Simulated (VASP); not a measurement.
An input for Quantum ESPRESSO's pw.x (written as the equivalent of a VASP run, and not itself run):

```
&CONTROL
  calculation = 'vc-relax'
  pseudo_dir = './pseudo'
  outdir = './out'
  tprnfor = .true.
  tstress = .true.
  nstep = 60
  forc_conv_thr = 0.00078
/
&SYSTEM
  ibrav = 0
  nat = 4
  ntyp = 3
  ecutwfc = 84
  occupations = 'smearing'
  smearing = 'gaussian'
  degauss = 0.003675
  input_dft = 'pbesol'
/
&ELECTRONS
  conv_thr = 7.3e-08
  electron_maxstep = 100
/
&IONS
/
&CELL
/
ATOMIC_SPECIES
  In 114.818 In.upf
  Ag 107.868 Ag.upf
  O 15.999 O.upf
CELL_PARAMETERS angstrom
     1.6424263    0.9482557    6.2697131
    -1.6424263    0.9482557    6.2697131
     0.0000000   -1.8965104    6.2697131
ATOMIC_POSITIONS crystal
  In   0.5000000  0.5000000  0.5000000
  Ag   0.0000000  0.0000000  0.0000000
  O    0.8904753  0.8904753  0.8904753
  O    0.1095247  0.1095247  0.1095247
K_POINTS automatic
  7 7 7 0 0 0
```

Question: Translate this input to VASP (INCAR, KPOINTS, POSCAR, choice of POTCAR).

Answer: Several could match; the one computed here: 
POSCAR:
```
InAgO2
1
    1.6424263090     0.9482556929     6.2697131084
   -1.6424263090     0.9482556929     6.2697131084
    0.0000000000    -1.8965103947     6.2697131095
In Ag O
1 1 2
Direct
  0.5000000000   0.5000000000   0.5000000000
  0.0000000000   0.0000000000   0.0000000000
  0.8904752843   0.8904752843   0.8904752843
  0.1095247157   0.1095247157   0.1095247157
```

KPOINTS:
```
Automatic
0
G
 7 7 7
0 0 0
```

INCAR:
```
ALGO=Normal
EDIFF=1E-6
EDIFFG=-0.02
ENCUT=520
GGA=PS
IBRION=2
ISIF=3
ISMEAR=0
LASPH=T
LCHARG=F
LMAXMIX=4
LREAL=F
LWAVE=F
NELM=100
NSW=60
PREC=Accurate
SIGMA=0.05
SYSTEM=InAgO2
```

POTCAR, in this order: In_d Ag O (PBE.64 set). Program: vasp_std.

Limits of the translation: the potentials are each code's own (VASP's PAW set, PseudoDojo norm-conserving files in pw.x), so ENCUT and ecutwfc are chosen apart and not converted; conv_thr bounds pw.x's estimated SCF error, while EDIFF bounds the energy change between steps; forc_conv_thr acts on force components and is met together with etot_conv_thr.

The structure comes from a computed database's InAgO2 entry (R-3m); how it stands against other phases isn't given here. This run relaxes it. Symmetry was kept, so distortions that lower it aren't found. The start is the result of an earlier pass.
